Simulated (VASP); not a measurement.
VASP input:

POSCAR:
```
Li2S
1
    0.0000000000     2.8600000000     2.8600000000
    2.8600000000     0.0000000000     2.8600000000
    2.8600000000     2.8600000000     0.0000000000
Li S
2 1
Direct
  0.2500000000   0.2500000000   0.2500000000
  0.7500000000   0.7500000000   0.7500000000
  0.0000000000   0.0000000000   0.0000000000
```

INCAR:
```
SYSTEM = Li2S
PREC = Accurate
ENCUT = 520
EDIFF = 1E-6
NELM = 100
ALGO = Normal
LREAL = .FALSE.
LASPH = .TRUE.
ISMEAR = 0
SIGMA = 0.05
LWAVE = .FALSE.
LCHARG = .FALSE.
ISIF = 2
METAGGA = R2SCAN
LEPSILON = .TRUE.
```

File KPOINTS:
```
Automatic mesh
0
Gamma
6 6 6
0 0 0
```

POTCAR, in this order: Li_sv S (PBE.64 set). Program: vasp_std.

The run wrote:

standard output:
```
 POSCAR found type information on POSCAR LiS
 POSCAR found :  2 types and       3 ions
 Reading from existing POTCAR
 Reading from existing POTCAR

 -----------------------------------------------------------------------------
|                                                                             |
|               ----> ADVICE to this user running VASP <----                  |
|                                                                             |
|     You enforced a specific xc type in the INCAR file but a different       |
|     type was found in the POTCAR file.                                      |
|     I HOPE YOU KNOW WHAT YOU ARE DOING!                                     |
|                                                                             |
 -----------------------------------------------------------------------------

 LDA part: xc-table for (None), standard interpolation
 POSCAR, INCAR and KPOINTS ok, starting setup
 WAVECAR not read
 entering main loop
       N       E                     dE             d eps       ncg     rms          rms(c)
DAV:   1     0.389384475257E+02    0.38938E+02   -0.57491E+03   320   0.119E+03
DAV:   2    -0.125369987216E+02   -0.51475E+02   -0.49799E+02   404   0.212E+02
DAV:   3    -0.191101468488E+02   -0.65731E+01   -0.65528E+01   566   0.632E+01
DAV:   4    -0.194129390997E+02   -0.30279E+00   -0.30254E+00   482   0.151E+01
DAV:   5    -0.194216774177E+02   -0.87383E-02   -0.87363E-02   484   0.238E+00    0.401E+00
DAV:   6    -0.173471120301E+02    0.20746E+01   -0.80536E-01   468   0.714E+00    0.402E+00
DAV:   7    -0.173720865287E+02   -0.24974E-01   -0.26897E-01   404   0.330E+00    0.203E+00
DAV:   8    -0.173791694921E+02   -0.70830E-02   -0.13007E-02   350   0.113E+00    0.378E-01
DAV:   9    -0.173801149152E+02   -0.94542E-03   -0.39731E-03   370   0.573E-01    0.320E-01
DAV:  10    -0.173801431592E+02   -0.28244E-04   -0.33210E-04   480   0.213E-01    0.268E-01
DAV:  11    -0.173801578653E+02   -0.14706E-04   -0.49236E-05   376   0.914E-02    0.168E-02
DAV:  12    -0.173801556582E+02    0.22071E-05   -0.33138E-06   510   0.162E-02    0.470E-03
DAV:  13    -0.173801555374E+02    0.12075E-06   -0.26959E-07   282   0.534E-03
   1 F= -.17380156E+02 E0= -.17380156E+02  d E =-.279307E-26

 -----------------------------------------------------------------------------
|                                                                             |
|     EEEEEEE  RRRRRR   RRRRRR   OOOOOOO  RRRRRR      ###     ###     ###     |
|     E        R     R  R     R  O     O  R     R     ###     ###     ###     |
|     E        R     R  R     R  O     O  R     R     ###     ###     ###     |
|     EEEEE    RRRRRR   RRRRRR   O     O  RRRRRR       #       #       #      |
|     E        R   R    R   R    O     O  R   R                               |
|     E        R    R   R    R   O     O  R    R      ###     ###     ###     |
|     EEEEEEE  R     R  R     R  OOOOOOO  R     R     ###     ###     ###     |
|                                                                             |
|     You have switched on METAGGA and linear-response routines. This         |
|     combination is currently not supported. If you have selected            |
|     LEPSILON=.TRUE., you can try using LCALCEPS=.TRUE. instead. In all      |
|     other cases, VASP will stop. SOOO sorry...                              |
|                                                                             |
|       ---->  I REFUSE TO CONTINUE WITH THIS SICK JOB ... BYE!!! <----       |
|                                                                             |
 -----------------------------------------------------------------------------
```

Read input and log: which fault does this run have?
(A) selective dynamics freezes every atom
(B) LEPSILON was set with a meta-GGA
(C) a hybrid functional was run with ALGO = VeryFast
(D) POTIM is too large for the ionic optimiser

B, LEPSILON was set with a meta-GGA. VASP stops with an error: You have switched on METAGGA and linear-response routines. This combination is currently not supported. If you have selected LEPSILON=.TRUE., you can try using LCALCEPS=.TRUE. instead. In all other cases, VASP will stop. SOOO sorry... ----> I REFUSE TO CONTINUE WITH THIS SICK JOB ... BYE!!! <----

To mend it, use a GGA with LEPSILON, or finite fields (LCALCEPS) with the meta-GGA. The plain static run on this cell (PBE GGA, plane waves, VASP's PBE PAW potentials (set 64)) converges, and its OSZICAR ends with
```
   1 F= -.11995583E+02 E0= -.11995583E+02  d E =-.216954E-14
```

The compound is Li2S in the antifluorite structure. The cell was not relaxed at this level.
